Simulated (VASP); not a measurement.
# Si48C47 (a cell with a defect) in VASP: single point with PBEsol

Aim: the single point of Si48C47 (a cell with a defect) with PBEsol.

Program: VASP 6.6.1. These are calculated values, not measurements. Logs are shortened: lines on timing, memory, paths and dates and some standing lists are left out, and cuts for length are marked.

## (1) The cell of the first run

The cell holds a defect, 95 atoms: a = 9.234 Å, b = 10.663 Å, c = 10.076 Å, α = 90.00°, β = 90.00°, γ = 90.00°.

## (2) Single point, PBEsol

Input file INCAR:

```
ALGO = Normal ; EDIFF = 1E-7
ENCUT = 520 ; GGA = PS
ISIF = 2 ; ISMEAR = -1
ISYM = 0 ; LASPH = T
LCHARG = T ; LELF = T
LREAL = Auto ; LVHAR = T
LWAVE = F ; NBANDS = 243
NELECT = 382.0 ; NELM = 60
PREC = Accurate ; SIGMA = 0.05
```

Input file KPOINTS:

```
Automatic mesh
0
Gamma
  1 1 1
  0.25 0.25 0.25
```

Input file POSCAR:

```
Si48C47
1.0
    9.2342040000      0.0000000000      0.0000000000
    0.0000000000     10.6627400000      0.0000000000
    0.0000000000      0.0000000000     10.0759470000
Si C
48 47
Direct
    0.0000770000      0.0003480000      0.4996570000
    0.3371290000      0.0042850000      0.5001370000
    0.1721640000      0.2528490000      0.4998730000
    0.9972080000      0.4981890000      0.4975030000
    0.6688610000      0.9975440000      0.4997830000
    0.5178990000      0.2576390000      0.5068300000
    0.3457680000      0.5070770000      0.5055500000
    0.1639080000      0.7518960000      0.4994890000
    0.8351430000      0.2512460000      0.4980170000
    0.6128910000      0.4718230000      0.4847360000
    0.4991130000      0.7485570000      0.4978930000
    0.8273030000      0.7429620000      0.4974490000
    0.0021280000      0.1682060000      0.2509510000
    0.3380490000      0.1704640000      0.2521190000
    0.1711650000      0.4186560000      0.2514220000
    0.0002010000      0.6667790000      0.2495970000
    0.6688580000      0.1670030000      0.2516050000
    0.5117710000      0.4231750000      0.2536990000
    0.3333680000      0.6675780000      0.2510360000
    0.1677560000      0.9183520000      0.2511360000
    0.8344410000      0.4175890000      0.2502040000
    0.6667720000      0.6658920000      0.2496140000
    0.5012970000      0.9170220000      0.2506930000
    0.8343570000      0.9161520000      0.2503240000
    0.1666810000      0.0835210000      0.7499330000
    0.9996240000      0.3332590000      0.7491180000
    0.4998470000      0.0817880000      0.7523970000
    0.3340800000      0.3335860000      0.7514270000
    0.1627580000      0.5831390000      0.7507040000
    0.9974290000      0.8324660000      0.7487310000
    0.8327520000      0.0834580000      0.7495280000
    0.6655020000      0.3335350000      0.7498470000
    0.4982720000      0.5817320000      0.7494590000
    0.3319900000      0.8328130000      0.7492170000
    0.8273270000      0.5799680000      0.7432950000
    0.6651770000      0.8318280000      0.7490340000
    0.0000830000      0.0003460000      0.0000710000
    0.3339420000      0.0003180000      0.0014530000
    0.1680310000      0.2509120000      0.0010480000
    0.9996840000      0.5007060000      0.9993630000
    0.6672440000      0.9993980000      0.0006720000
    0.5021780000      0.2509080000      0.0017430000
    0.3343980000      0.5011290000      0.0010560000
    0.1658430000      0.7505540000      0.0002180000
    0.8340480000      0.2503010000      0.0001580000
    0.6686250000      0.5009900000      0.9959010000
    0.4995060000      0.7499060000      0.9998030000
    0.8331020000      0.7488920000      0.9981850000
    0.0009820000      0.0010790000      0.1877140000
    0.3346620000      0.0020830000      0.1890700000
    0.1693360000      0.2512510000      0.1883200000
    0.0026170000      0.5002870000      0.1867920000
    0.6682800000      0.9999660000      0.1875490000
    0.5040190000      0.2521840000      0.1884900000
    0.3366210000      0.5017250000      0.1875370000
    0.1667850000      0.7518390000      0.1874950000
    0.8353930000      0.2500340000      0.1866520000
    0.6741550000      0.5032660000      0.1783040000
    0.4999630000      0.7509110000      0.1865190000
    0.8340890000      0.7503580000      0.1858310000
    0.9993480000      0.9998030000      0.6874720000
    0.3330850000      0.9998160000      0.6877960000
    0.1673370000      0.2501140000      0.6879410000
    0.9975580000      0.4991710000      0.6854300000
    0.6665630000      0.9987510000      0.6878460000
    0.4998650000      0.2460070000      0.6943720000
    0.3278860000      0.5011630000      0.6936460000
    0.1642570000      0.7501250000      0.6872910000
    0.8331060000      0.2496180000      0.6868770000
    0.6593080000      0.4966100000      0.6836040000
    0.4980810000      0.7493030000      0.6865980000
    0.8306570000      0.7483320000      0.6852900000
    0.0041390000      0.1673100000      0.4388760000
    0.3422590000      0.1737980000      0.4398740000
    0.1731110000      0.4193530000      0.4391330000
    0.9985490000      0.6659600000      0.4373950000
    0.6734120000      0.1604680000      0.4383290000
    0.3281830000      0.6726520000      0.4377410000
    0.1679160000      0.9201870000      0.4389240000
    0.8291680000      0.4148080000      0.4351580000
    0.6592290000      0.6599290000      0.4350720000
    0.5007830000      0.9171500000      0.4385440000
    0.8345720000      0.9124680000      0.4381990000
    0.1672120000      0.0837740000      0.9385050000
    0.0011040000      0.3334590000      0.9377690000
    0.5007020000      0.0822740000      0.9403060000
    0.3346200000      0.3337520000      0.9397750000
    0.1656370000      0.5844870000      0.9388680000
    0.9992240000      0.8339470000      0.9371150000
    0.8335200000      0.0833750000      0.9377780000
    0.6684270000      0.3331090000      0.9379930000
    0.5001420000      0.5842660000      0.9376580000
    0.3326190000      0.8338410000      0.9378070000
    0.8344950000      0.5835930000      0.9324260000
    0.6664360000      0.8330510000      0.9373390000
```

Potentials or basis: VASP PAW PBE potentials, release 64 (Si, C).

On the command line:

```console
$ cat potpaw_PBE.64/Si/POTCAR potpaw_PBE.64/C/POTCAR > POTCAR
$ mpirun -np 1 vasp_std > vasp.out
```

OUTCAR:

```text
EDIFF = 1E-7
   ENCUT = 520
   GGA = PS
   ISIF = 2
   ISMEAR = -1
   ISYM = 0
   LASPH = T
   LREAL = Auto
   NELECT = 382.0
   NELM = 60
   PREC = Accurate

 ion  position               nearest neighbor table
   1  0.000  0.000  0.500-  79 1.87  73 1.88  61 1.89  83 1.90   8 3.05   5 3.06  20 3.07  24 3.08
                             9 3.08  13 3.08  30 3.08  31 3.08  25 3.08   2 3.11   3 3.13
   2  0.337  0.004  0.500-  82 1.88  62 1.89  79 1.90  74 1.91   3 3.06  14 3.06   5 3.06  27 3.07
                            23 3.08  25 3.09  20 3.10  34 3.11  11 3.11   1 3.11   8 3.13
   3  0.172  0.253  0.500-  75 1.88  74 1.88  63 1.90  73 1.90   2 3.06  14 3.06  15 3.06  28 3.07
                             4 3.07  13 3.09  26 3.10  25 3.10   9 3.11   1 3.13
   4  0.997  0.498  0.498-  76 1.89  64 1.89  80 1.90  75 1.92   9 3.03  21 3.03  12 3.05  35 3.06
                            15 3.07   3 3.07  16 3.08  26 3.09  29 3.11   8 3.11
   5  0.669  0.998  0.500-  77 1.84  82 1.88  83 1.88  65 1.90   1 3.06   2 3.06  24 3.07  23 3.07
                            36 3.07  31 3.08  11 3.08  12 3.08  17 3.09   6 3.10   9 3.11  27 3.12
   6  0.518  0.258  0.507-  77 1.90  66 1.90  74 1.97  10 2.46  32 2.92   9 2.93  17 3.08   7 3.10
                            28 3.10  18 3.10   5 3.10  27 3.11
   7  0.346  0.507  0.506-  78 1.90  67 1.90  75 1.97  10 2.50  11 2.94  33 2.94  19 3.09  28 3.09
                            18 3.10   6 3.10  29 3.10   8 3.10
   8  0.164  0.752  0.499-  78 1.84  76 1.89  68 1.89  79 1.90   1 3.05  30 3.07  20 3.07  16 3.07
                            34 3.08  19 3.09  11 3.10   7 3.10  29 3.11  12 3.11   4 3.11   2 3.13
   9  0.835  0.251  0.498-  80 1.86  77 1.88  73 1.90  69 1.90   6 2.93   4 3.03  17 3.05  13 3.06
                            21 3.06  26 3.08   1 3.08  31 3.10  32 3.11   5 3.11   3 3.11  10 3.12
  10  0.613  0.472  0.485-  70 2.07  81 2.11  80 2.15   6 2.46   7 2.50  18 2.56  32 3.09  33 3.10
                             9 3.12  11 3.14
  11  0.499  0.749  0.498-  81 1.87  78 1.87  82 1.89  71 1.90   7 2.94  12 3.03  19 3.05  23 3.07
                            22 3.07   5 3.08  36 3.09   8 3.10  33 3.10  34 3.10   2 3.11  10 3.14
  12  0.827  0.743  0.497-  76 1.88  72 1.89  81 1.89  83 1.90  22 3.02  35 3.03  11 3.03   4 3.05
                            16 3.07   5 3.08  36 3.09  24 3.10   8 3.11  30 3.13
  13  0.002  0.168  0.251-  57 1.88  51 1.89  49 1.89  73 1.89   9 3.06  20 3.07  39 3.08  21 3.08
                            17 3.08   1 3.08  45 3.09  15 3.09   3 3.09  37 3.10  14 3.10  24 3.10
  14  0.338  0.170  0.252-  54 1.88  74 1.89  51 1.89  50 1.90  17 3.05   3 3.06  15 3.06   2 3.06
                            42 3.07  23 3.09  39 3.10  13 3.10  38 3.11  20 3.11  18 3.14
  15  0.171  0.419  0.251-  55 1.88  75 1.89  51 1.89  52 1.90  19 3.05  14 3.06   3 3.06  43 3.07
                             4 3.07  16 3.08  39 3.09  13 3.09  21 3.11  40 3.12  18 3.15
  16  0.000  0.667  0.250-  52 1.88  60 1.89  56 1.89  76 1.89  21 3.07  24 3.07  12 3.07   8 3.07
[... 110 lines left out ...]
  94  0.834  0.584  0.932-  46 1.88  48 1.88  40 1.89  35 1.91
  95  0.666  0.833  0.937-  48 1.88  41 1.89  47 1.89  36 1.90

IMPORTANT INFORMATION: All symmetrisations will be switched off!
NOSYMM: (Re-)initialisation of all symmetry stuff for point group C_1.

----------------------------------------------------------------------------------------

                                     Primitive cell

  volume of cell :     992.0971

  direct lattice vectors                    reciprocal lattice vectors
     9.234204000  0.000000000  0.000000000     0.108293037  0.000000000  0.000000000
     0.000000000 10.662740000  0.000000000     0.000000000  0.093784524  0.000000000
     0.000000000  0.000000000 10.075947000     0.000000000  0.000000000  0.099246254

  length of vectors
     9.234204000 10.662740000 10.075947000     0.108293037  0.093784524  0.099246254

  position of ions in fractional coordinates (direct lattice)
     0.000077000  0.000348000  0.499657000
     0.337129000  0.004285000  0.500137000
     0.172164000  0.252849000  0.499873000
     0.997208000  0.498189000  0.497503000
[... 234 lines left out ...]
   ISPIN  =      1    spin polarized calculation?
   LNONCOLLINEAR =      F non collinear calculations
   LSORBIT =      F    spin-orbit coupling
   LASPH  =      T    aspherical Exc in radial PAW
   ENCUT  =  520.0 eV  38.22 Ry    6.18 a.u.  17.17 19.83 18.73*2*pi/ulx,y,z
   NELM   =     60;   NELMIN=  2; NELMDL= -5     # of ELM steps
   EDIFF  = 0.1E-06   stopping-criterion for ELM
   LREAL  =      T    real-space projection
   EDIFFG = 0.1E-05   stopping-criterion for IOM
   NSW    =      0    number of steps for IOM
   IBRION =     -1    ionic relax: 0-MD 1-quasi-New 2-CG
   NFREE  =      0    steps in history (QN), initial steepest desc. (CG)
   ISIF   =      2    stress and relaxation
   ISYM   =      0    0-nonsym 1-usesym 2-fastsym
   POTIM  = 0.5000    time-step for ionic-motion
   TEBEG  =    0.0;   TEEND  =   0.0 temperature during run
   PSTRESS=    0.0 pullay stress
   NELECT =     382.0000    total number of electrons
   NUPDOWN=      -1.0000    fix difference up-down
   EMIN   =  10.00;   EMAX   =-10.00  energy-range for DOS
   EFERMI =   0.00;   METHOD = LEGACY
   ISMEAR =    -1;   SIGMA  =   0.05  broadening in eV -4-tet -1-fermi 0-gaus
   EFERMI_NEDOS =   21; number of points for ismear=-14 and -15
   IALGO  =     38    algorithm
   IMIX   =      4    mixing-type and parameters
     AMIX     =   0.40;   BMIX     =  1.00
     AMIX_MAG =   1.60;   BMIX_MAG =  1.00
  volume/ion in A,a.u.               =      10.44        70.47
  Fermi-wavevector in a.u.,A,eV,Ry     =   1.190999  2.250661 19.299559  1.418478
  Thomas-Fermi vector in A             =   2.327070
   LORBIT       =      0    0 simple, 1 ext, 2 COOP (PROOUT), +10 PAW based schemes
   GGA     = PS    functional components
   LHFCALC =     F    Hartree Fock is set to
   AEXX    =    0.0000 exact exchange contribution
   IVDW    =     0    specifies the selected vdW correction
   LEPSILON=     F    determine dielectric tensor
   LRPA    =     F    only Hartree local field effects (RPA)
 non-spin polarized calculation
  energy-cutoff  :      520.00
  volume of cell :      992.10
 maximum number of plane-waves:     26706
 NGX is ok and might be reduce to    70
   NGX = 35   NGY = 39   NGZ = 37

 number of electron     382.0000010 magnetization

 Free energy of the ion-electron system (eV)
  ---------------------------------------------------
  ext. energy  EPLUGINS =         0.00000000
  ---------------------------------------------------
  free energy    TOTEN  =      -730.52492311 eV

  energy without entropy =     -730.52489992  energy(sigma->0) =     -730.52491151

 E-fermi :   9.9950     XC(G=0): -11.5029

 val. band max:        9.4329113466   @ k =   0.2500   0.2500   0.2500
 cond. band min:      10.5559484838   @ k =   0.2500   0.2500   0.2500
 fundamental gap:      1.1230371372
 Fermi energy:         9.9950224790

 k-point     1 :       0.2500    0.2500    0.2500
  band No.  band energies     occupation
      1      -7.2154      2.00000
      2      -6.6827      2.00000
      3      -6.5877      2.00000
      4      -6.4811      2.00000
      5      -6.0539      2.00000
      6      -5.9771      2.00000
[... 813 lines left out ...]
    202      11.7044      0.00000
    203      11.7640      0.00000
 [bands above 203 left out]

------------------------ aborting loop because EDIFF is reached ----------------------------------------

  FORCE on cell =-STRESS in cart. coord.  units (eV):
  Direction    XX          YY          ZZ          XY          YZ          ZX
  --------------------------------------------------------------------------------------
  -------------------------------------------------------------------------------------
  Total       13.0225612     22.3413905     31.1422106     -9.7307218     -4.1998130     -7.0122856
  in kB       21.0306566     36.0800079     50.2928052    -15.7145331     -6.7824465    -11.3244214
  external PRESSURE =      35.8011566 kB  Pullay stress =       0.0000000 kB

 VOLUME and BASIS-vectors are now :
 -----------------------------------------------------------------------------
  energy-cutoff  :      520.00
  volume of cell :      992.10
      direct lattice vectors                 reciprocal lattice vectors
     9.234204000  0.000000000  0.000000000     0.108293037  0.000000000  0.000000000
     0.000000000 10.662740000  0.000000000     0.000000000  0.093784524  0.000000000
     0.000000000  0.000000000 10.075947000     0.000000000  0.000000000  0.099246254

 POSITION                                       TOTAL-FORCE (eV/Angst)
 -----------------------------------------------------------------------------------
      0.00071      0.00371      5.03452         0.006184      0.004973      0.015125
      3.11312      0.04569      5.03935        -0.020237     -0.006677      0.006605
      1.58980      2.69606      5.03669        -0.011959      0.013619      0.005347
      9.20842      5.31206      5.01281        -0.014791      0.010814      0.001356
      6.17640     10.63655      5.03579        -0.020370     -0.016392      0.013070
      4.78239      2.74714      5.10679        -0.040155     -0.001727     -0.011580
[... 87 lines left out ...]
      7.70590      6.22270      9.39507        -0.005811     -0.010768      0.004349
      6.15401      8.88261      9.44458        -0.002912      0.000885     -0.001356
 -----------------------------------------------------------------------------------
    total drift:                               -0.003950     -0.014439      0.026353

  FREE ENERGIE OF THE ION-ELECTRON SYSTEM (eV)
  ---------------------------------------------------
  free  energy   TOTEN  =      -730.5249231097 eV

  energy  without entropy=     -730.5248999186  energy(sigma->0) =     -730.52491151
```

It took 45 min on 1 thread of Intel Xeon Platinum 8375C at 2.90GHz (Ice Lake), shared host; peak memory 1.2 GiB.

Results:

| Item | Value |
| --- | --- |
| Free energy | -730.5249 eV |
| Largest force | 0.102 eV/Å |

Forces on the atoms (eV/Å):
```
Si   0.006  0.005  0.015
Si  -0.020 -0.007  0.007
Si  -0.012  0.014  0.005
Si  -0.015  0.011  0.001
Si  -0.020 -0.016  0.013
Si  -0.040 -0.002 -0.012
Si   0.020 -0.033  0.001
Si   0.003 -0.008  0.014
Si   0.007  0.014  0.013
Si  -0.017  0.011  0.005
Si  -0.010 -0.005  0.000
Si  -0.022 -0.007  0.003
Si   0.009  0.005 -0.002
Si   0.012 -0.015 -0.023
Si  -0.018  0.007 -0.011
Si  -0.004 -0.025  0.009
Si   0.016 -0.003  0.000
Si   0.008 -0.022 -0.005
Si   0.018 -0.002  0.008
Si   0.006 -0.001 -0.008
Si   0.030 -0.005  0.011
Si   0.019 -0.012 -0.019
Si  -0.001 -0.011 -0.006
Si   0.018 -0.010 -0.011
Si  -0.014 -0.008  0.007
Si  -0.027  0.006  0.003
Si  -0.004  0.004  0.011
Si   0.001  0.014  0.005
Si   0.013 -0.001  0.022
Si  -0.010 -0.014 -0.002
Si  -0.008 -0.006  0.010
Si  -0.005 -0.020  0.017
Si  -0.025 -0.010  0.005
Si  -0.018 -0.007  0.001
Si  -0.011 -0.010 -0.011
Si  -0.009 -0.010  0.000
Si   0.000  0.003 -0.006
Si  -0.002  0.000 -0.001
Si   0.004  0.001 -0.007
Si   0.016  0.011  0.000
Si   0.007 -0.005 -0.014
Si  -0.007 -0.001  0.004
Si  -0.003 -0.011 -0.016
Si  -0.009 -0.010 -0.011
Si   0.013 -0.002 -0.008
Si   0.008  0.000 -0.001
Si   0.010  0.001  0.006
Si   0.000 -0.002  0.011
C   -0.012 -0.005 -0.003
C    0.001 -0.005  0.000
C   -0.008  0.001  0.006
C    0.010 -0.004  0.018
C   -0.024  0.001  0.011
C   -0.016 -0.006 -0.008
C    0.010 -0.010  0.055
C   -0.011  0.007  0.009
C   -0.011  0.005  0.010
C   -0.009  0.022  0.021
C   -0.010  0.014 -0.008
C   -0.019  0.011  0.013
C    0.020  0.003 -0.012
C    0.017 -0.005  0.000
C    0.008  0.002 -0.012
C   -0.011 -0.014  0.001
C    0.001 -0.008 -0.001
C    0.020  0.004 -0.008
C    0.008  0.044  0.024
C    0.019  0.008 -0.007
C    0.013  0.020 -0.016
C    0.033 -0.009 -0.031
C    0.016 -0.007 -0.013
C    0.028  0.001 -0.002
C    0.013 -0.002  0.000
C    0.029  0.035 -0.003
C    0.046 -0.037 -0.025
C   -0.012  0.017 -0.034
C    0.019  0.020 -0.011
C    0.017  0.019  0.004
C    0.005  0.005 -0.006
C   -0.081  0.057  0.023
C   -0.002 -0.011  0.013
C    0.014  0.003 -0.016
C   -0.004 -0.002 -0.014
C    0.000  0.006  0.005
C    0.005 -0.003 -0.007
C    0.003  0.005 -0.013
C   -0.001  0.005  0.004
C   -0.008  0.004  0.002
C   -0.002  0.002  0.007
C    0.001  0.003  0.002
C   -0.008 -0.001 -0.014
C   -0.006  0.001 -0.001
C   -0.003  0.008  0.000
C   -0.006 -0.011  0.004
C   -0.003  0.001 -0.001
```

Caveat: the k points lie up to 0.68 Å⁻¹ apart; the cell carries a net charge on a neutralising background, which shifts energy and pressure; the cell is charged against a uniform background, so pressure and absolute levels hang on convention; the PAW data sets were made with another functional, which shifts forces and pressure a little.
